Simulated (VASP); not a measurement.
# Zr(0001) in VASP

Wanted: what it costs to take an electron out of Zr(0001), held as cut.

Calculated with VASP 6.6.1; PBE; plane waves and PAW (Zr_sv).

Report form: the programs' logs are mostly left out.

## (1) The structure

The cell holds 6 atoms: 6 Zr. Cell: a = 3.230 Å, b = 3.230 Å, c = 30.863 Å, α = 90.0°, β = 90.0°, γ = 60.0°. Vacuum lies along c.

## (2) Vacuum level and density of states

A static run writes the electrostatic potential without exchange and correlation (LVHAR), which is flat in the vacuum and gives the level to count from. The dipole correction cancels the field that unlike faces would set up across the vacuum.

Input file INCAR:

```
SYSTEM = Zr
PREC = Normal
ENCUT = 300
EDIFF = 1E-06
NELM = 120
ISMEAR = -1
SIGMA = 0.1
LREAL = .FALSE.
ALGO = Fast
GGA = PE
NBANDS = 54
LASPH = .TRUE.
LORBIT = 11
LWAVE = .FALSE.
LCHARG = .TRUE.
IDIPOL = 3
LDIPOL = .TRUE.
DIPOL = 0.5 0.5 0.5
LVHAR = .TRUE.
LVACPOTAV = .TRUE.
LELF = .TRUE.
NEDOS = 1500
```

Input file POSCAR:

```
Zr
1.0
    3.2300000000      0.0000000000      0.0000000000
    1.6150000000      2.7972620542      0.0000000000
    0.0000000000      0.0000000000     30.8634750000
Zr
6
Direct
    0.6666666667      0.6666666667      0.2916068265
    0.0000000000      0.0000000000      0.3749640959
    0.6666666667      0.6666666667      0.4583213653
    0.0000000000      0.0000000000      0.5416786347
    0.6666666667      0.6666666667      0.6250359041
    0.0000000000      0.0000000000      0.7083931735
```

Input file KPOINTS:

```
Automatic mesh
0
Gamma
18 18 1
0 0 0
```

Potentials, in the order of the species: Zr_sv (PBE family, release 64).

Launch:

```sh
> mpirun -np 2 vasp_std
```

It took 2.9 min on 2 MPI ranks of AMD EPYC 7R43, shared host; peak memory 0.35 GiB; 5.7 min of CPU time.

This step gave:

| Item | Value |
| --- | --- |
| electronic cycles | 29 |
| electrons | 72 |
| free energy (TOTEN) | -49.32 eV |
| energy at zero smearing | -49.18 eV |
| Fermi energy | 2.503 eV |
| labelled metallic, from the levels on this mesh | yes |
| DOS at the Fermi level | 8.817 states/eV/cell |
| dipole moment | 0, 0, -4.00e-6 e·Å |
| vacuum levels | 6.698, 6.698 eV |
| work functions of the upper and lower face | 4.195, 4.195 eV |

The density of states has structure finer than the step of the table below, so its rows give means over 1 eV, whole bins alone (the curve runs from -12.0 to 7.96 eV). Peaks (eV: height): total -2.1: 7.92, -0.9: 9.88, 0.9: 11.2, 4.4: 5.23; Zr s -2.6: 0.637; Zr p -0.7: 0.335, 0.3: 0.401; Zr d -0.9: 4.92, 0.9: 6.53, 4.4: 4.18.

Means over bins of 0.080 eV. The density of states by energy, zero at the Fermi level; means over each step; values in states/eV/cell:

```
energy (eV)    total     Zr s     Zr p     Zr d
         -7        0        0        0        0
         -6  0.00866  0.00250   1.5e-5        0
         -5    0.356   0.0985  0.00591  0.00165
         -4    0.972    0.236   0.0324   0.0346
         -3     3.51    0.507    0.102    0.846
         -2     7.05    0.431    0.179     2.88
         -1     8.32    0.139    0.276     4.11
          0     8.97   0.0783    0.317     4.57
          1     10.5   0.0747    0.353     6.15
          2     6.92   0.0240    0.135     4.59
          3     5.86   0.0270   0.0897     4.08
          4     4.49   0.0230   0.0542     3.47
          5     3.00   0.0116   0.0275     2.49
          6   0.0157   1.6e-5   7.4e-5   0.0134
          7        0        0        0        0
```

The planar average of the electrostatic potential oscillates, so the rows of the table below give means over windows of 2.59 Å about each position, cut where the curve ends. Its maxima inside the range that stand out by 2 % of the span (Å: eV): 10.3: -0.0685, 12.9: -0.271, 15.4: -0.354, 18.0: -0.271, 20.6: -0.0686. Its minima: 9.0: -18.4, 11.6: -18.3, 14.1: -18.2, 16.8: -18.2, 19.3: -18.3, 21.8: -18.4.

Zero at the Fermi level. Planar average of the electrostatic potential against height; means over each step:

```
height (Å)  planar average of the electrostatic potential (eV)
      1.29                                                4.20
      3.88                                                4.19
      6.47                                                3.47
      9.06                                               -8.99
     11.65                                               -8.87
     14.24                                               -8.93
     16.84                                               -8.92
     19.42                                               -8.86
     22.02                                               -8.89
     24.60                                                3.73
     27.20                                                4.20
     29.78                                                4.20
```

Density of states in the PAW spheres, an atom over height of the layer and energy from the Fermi level.

Values in states/eV, 22 rows by 6 columns, each cell a mean:
```
1.29 0.85 0.95 0.95 0.85 1.29
1.15 0.61 0.70 0.70 0.61 1.15
0.82 0.57 0.60 0.60 0.57 0.82
0.85 0.87 0.89 0.89 0.87 0.85
0.73 0.72 0.68 0.68 0.72 0.73
0.53 0.55 0.54 0.54 0.55 0.53
0.54 0.69 0.65 0.65 0.69 0.54
0.46 0.61 0.58 0.58 0.61 0.46
0.25 0.40 0.45 0.45 0.40 0.25
0.13 0.18 0.22 0.22 0.18 0.13
0.07 0.08 0.09 0.09 0.08 0.07
0.05 0.06 0.06 0.06 0.06 0.05
0.03 0.04 0.04 0.04 0.04 0.03
0.02 0.03 0.03 0.03 0.03 0.02
0.01 0.02 0.02 0.02 0.02 0.01
0.00 0.00 0.01 0.01 0.00 0.00
0.00 0.00 0.00 0.00 0.00 0.00
0.00 0.00 0.00 0.00 0.00 0.00
0.00 0.00 0.00 0.00 0.00 0.00
0.00 0.00 0.00 0.00 0.00 0.00
0.00 0.00 0.00 0.00 0.00 0.00
0.00 0.00 0.00 0.00 0.00 0.00
```
Columns: height of the layer (Å) from 9 to 21.9; rows upwards: energy from the Fermi level (eV) from -7.9 to 0.5.

Force by atom:

```
atom  x (eV/Å)  y (eV/Å)  z (eV/Å)   size
 Zr1     0.000     0.000     0.405  0.405
 Zr2     0.000     0.000    -0.536  0.536
 Zr3     0.000     0.000    -0.009  0.009
 Zr4     0.000     0.000     0.009  0.009
 Zr5     0.000     0.000     0.536  0.536
 Zr6     0.000     0.000    -0.405  0.405
```

Valence density in the ca plane at fractional y = 0.000, with atoms of Zr within 0.2 Å of it. It is the smooth field of the valence electrons, not physical close to the nuclei.

Ten even steps from '0' (0.0 e/Å³) to '9' (5.7 e/Å³), each cell a mean:
```
26862000000000158731000000001488410000000000
12321000000000023310000000000133100000000000
00000000000000000000000000000000000000000000
00000000010000000000000110000000000000000000
00000000010000000000000000000000000000000000
01110000000000011100000000000011000000000000
14641000000000136520000000000355300000000000
37983000000000269841000000001599510000000000
```
Columns run along c (16.0 Å, from fractional 0.35 to 0.87 of the cell), rows up along a (3.2 Å). Atoms in or near the plane, at fractional coordinates: Zr at (0.37, 0.00), Zr at (0.54, 0.00), Zr at (0.71, 0.00).

ELF in the ca plane at fractional y = 0.000, with atoms of Zr within 0.2 Å of it. It is the smooth field of the valence electrons, not physical close to the nuclei.

Ten even steps from '0' (0.00) to '9' (0.81), each cell a mean:
```
79997246766642699983366667634999951000021000
47863233323332368742343234432577621111000001
22222332232123223223322222233232222332100000
43234521353124432345313442245432345543111300
32223431233124322224322332233222234432100011
24542232222232245522332222332355411221001001
69995245545542589972355456633899841011001300
89998347888753799994478788735999961000000000
```
Columns run along c (16.0 Å, from fractional 0.35 to 0.87 of the cell), rows up along a (3.2 Å). Atoms in or near the plane, at fractional coordinates: Zr at (0.37, 0.00), Zr at (0.54, 0.00), Zr at (0.71, 0.00).

Electrostatic potential energy in the ca plane at fractional y = 0.000, with atoms of Zr within 0.2 Å of it. With pseudopotentials it is smooth inside the atoms' cores, unlike the true potential.

Ten even steps from '0' (-62 eV) to '9' (7 eV), each cell a mean:
```
30003799999998410027999999985100168999999999
64236899999999742358999999997533589999999999
98788999877899987789998778999877899999999999
99999998766899999999987668999999999999999999
99899998767899998899997668999988999999999999
86568999888999865678998889998755789999999999
52114899999998621147999999996311378999999999
30002799999998400026999999985100158999999999
```
Columns run along c (16.0 Å, from fractional 0.35 to 0.87 of the cell; values clipped at the 3rd and 97th percentile), rows up along a (3.2 Å). Atoms in or near the plane, at fractional coordinates: Zr at (0.37, 0.00), Zr at (0.54, 0.00), Zr at (0.71, 0.00).

Only the dipole across the slab is computed (IDIPOL = 3); zeros along the plane are no results.

The density of states holds every band computed, so its fall toward the upper end of the range is no gap.

The map of layer states is cut here 0.5 eV above the Fermi level, so it leaves out the states above that.

The vacuum level lies 4.20 eV above the Fermi level at the upper face; both faces agree, as the slab has next to no dipole.

The program found no field-free point at its default tolerance, but its printed level agrees with the flat part of the planar average.

On this mesh the fine structure of the density of states is sampling noise, and high empty states may be cut by the number of bands.

## (3) The slab in a field

A field across the slab, with the atoms held, gives the electronic response: the dipole changes linearly with the field, and the energy has a linear term from the slab's own dipole and a quadratic one from its polarisability.

Input file INCAR:

```
SYSTEM = Zr
PREC = Normal
ENCUT = 300
EDIFF = 1E-06
NELM = 120
ISMEAR = -1
SIGMA = 0.1
LREAL = .FALSE.
ALGO = Fast
GGA = PE
NBANDS = 44
LASPH = .TRUE.
LORBIT = 11
LWAVE = .FALSE.
LCHARG = .FALSE.
KPAR = 2
IDIPOL = 3
LDIPOL = .TRUE.
DIPOL = 0.5 0.5 0.5
EFIELD = -0.05
LVHAR = .TRUE.
```

POSCAR is that of step 2.

KPOINTS is that of step 2.

Launch:

```sh
> mpirun -np 2 vasp_std
```

Run time: 5.8 min. Hardware: 2 MPI ranks; peak memory 0.46 GiB; 12 min of CPU time.

This step gave:

```
electronic cycles   : 104
free energy (TOTEN) : -49.33 eV
Fermi energy        : 2.512 eV
dipole moment       : 0, 0, -0.04634 e·Å
```

The planar average of the electrostatic potential oscillates, so the rows of the table below give means over windows of 2.59 Å about each position, cut where the curve ends. Its maxima inside the range that stand out by 2 % of the span (Å: eV): 10.3: -0.0681, 12.9: -0.271, 15.4: -0.353, 18.0: -0.267, 20.6: -0.0683. Its minima: 9.0: -18.4, 11.6: -18.3, 14.1: -18.2, 16.8: -18.2, 19.3: -18.3, 21.8: -18.4.

Zero at the Fermi level. Planar average of the electrostatic potential against height; means over each step:

height (Å), planar average of the electrostatic potential (eV) and a bar from the least value:
```
     1.29        4.0 #############################
     3.88        4.1 #############################
     6.47        3.5 ############################
     9.06       -9.0 
    11.65       -8.9 
    14.24       -8.9 
    16.84       -8.9 
    19.42       -8.9 
    22.02       -8.9 
    24.60        3.7 ############################
    27.20        4.3 ##############################
    29.78        4.4 ##############################
```

Force by atom:

```
atom  x (eV/Å)  y (eV/Å)  z (eV/Å)   size
 Zr1     0.000     0.000     0.400  0.400
 Zr2     0.000     0.000    -0.537  0.537
 Zr3     0.000     0.000    -0.012  0.012
 Zr4     0.000     0.000     0.005  0.005
 Zr5     0.000     0.000     0.540  0.540
 Zr6     0.000     0.000    -0.396  0.396
```

VASP counts the dipole in electrons times Å, so a positive number points the physical dipole along −c. A positive EFIELD is likewise a physical field along −c.

Energy at zero smearing: -49.17745 eV.

## (4) The slab in a field

INCAR, as its differences from that of step 3:

```diff
@@ -19,3 +19,3 @@
 DIPOL = 0.5 0.5 0.5
-EFIELD = -0.05
+EFIELD = 0.05
 LVHAR = .TRUE.
```

POSCAR is that of step 3.

KPOINTS is that of step 3.

Launch:

```sh
> mpirun -np 2 vasp_std
```

Wall time 6.3 min (2 MPI ranks); peak memory 0.45 GiB.

The electronic loop did not meet EDIFF within NELM cycles, so this run is left out of the comparison.

## (5) The slab in a field

INCAR, as its differences from that of step 4:

```diff
@@ -19,3 +19,3 @@
 DIPOL = 0.5 0.5 0.5
-EFIELD = 0.05
+EFIELD = 0.1
 LVHAR = .TRUE.
```

POSCAR is that of step 4.

KPOINTS is that of step 4.

Launch:

```sh
> mpirun -np 2 vasp_std
```

It took 6.4 min on 2 MPI ranks; peak memory 0.46 GiB.

The electronic loop did not meet EDIFF within NELM cycles, so this run is left out of the comparison.

## (6) Derived quantities

This step: slab, PBE; plane waves and PAW (VASP 6.6.1).

Derived from the runs above.

## (7) Slab, bad settings

This step: PBE; plane waves and PAW (Zr_sv) (VASP 6.6.1).

As a lesson, the run is repeated with a fault in its input.

INCAR, as its differences from that of step 5:

```diff
@@ -4,3 +4,3 @@
 EDIFF = 1E-06
-NELM = 120
+NELM = 53
 ISMEAR = -1
@@ -19,3 +19,4 @@
 DIPOL = 0.5 0.5 0.5
-EFIELD = 0.1
 LVHAR = .TRUE.
+LVACPOTAV = .TRUE.
+IVDW = 99
```

POSCAR is that of step 5.

KPOINTS is that of step 5.

Launch:

```sh
> mpirun -np 2 vasp_std
```

Elapsed: 3.3 min, on 2 MPI ranks; peak memory 0.44 GiB; 6.5 min of CPU time.

Its output holds no dispersion energy: the program took the unknown value without a message and ran the plain functional.

The fault in the input: unknown dispersion method. The run ended without an error; the comparison shows what it cost.

Against the run that it repeats, NBANDS also differs.

The two runs compared:

```
                    quantity  this run  the run it repeats  difference
energy at zero smearing (eV)   -49.176             -49.176     -7.0e-6
    free energy (TOTEN) (eV)   -49.325             -49.325     -5.9e-7
           Fermi energy (eV)    2.5036               2.503      6.0e-4
           electronic cycles        49                  29          20
```

The energy stays within 0.1 meV an atom.

## (8) Summary of results

| Quantity | Value |
| --- | --- |
| work function of the slab | 4.20 eV |

What this shows: The work function is 4.20 eV at both faces. No atom was relaxed. The cell in the plane was kept as given and was not relaxed here.

[Lines on the potential files, build, host, timing and source positions are cut from VASP's logs without a mark.]

[Logs are printed without paths, hosts, clocks, repeated set-up lines and the standing remarks that a program may print on its own settings, such as how far it seeks lower states.]

[Hosts, paths, dates, database ids (printed as entryN), source tags and the programs' standing remarks are cut or masked in the printed files.]

[In band tables of VASP the shares of atoms and orbitals are scaled to a sum of 1 inside the atoms' spheres.]

[Runs that stopped without an error message from VASP are left out.]
